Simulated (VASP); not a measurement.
```
As
1.0
    3.72419    -1.83638     0.00000
    3.72419     1.83638     0.00000
    2.75242     0.00000     3.16568
As
2
Cartesian
  2.31558   0.00000   0.71861
  7.91074   0.00000   2.44707
```

Method: PBE GGA, VASP's PBE PAW potentials (set 64) (plane waves; VASP). Numerical set-up: 400 eV cut-off, 11×11×10 Γ-centred mesh, first-order Methfessel-Paxton smearing of 0.10 eV, potentials As.

Task: Which forces act on the atoms, in eV/Å?

Result: 
```json
[
 {"atom": "As1", "Fx": "0.373", "Fy": "0.000", "Fz": "0.134"},
 {"atom": "As2", "Fx": "-0.373", "Fy": "0.000", "Fz": "-0.134"}
]
```

Task: Give the stress tensor in GPa (positive for a compressed cell).

Result: 
```
2.50  0.00  0.81
0.00  6.36  0.00
0.81  0.00  3.35
```
The pressure is its mean diagonal, 4.07 GPa.

The compound is As in the a7 structure. The cell was not relaxed at this level.
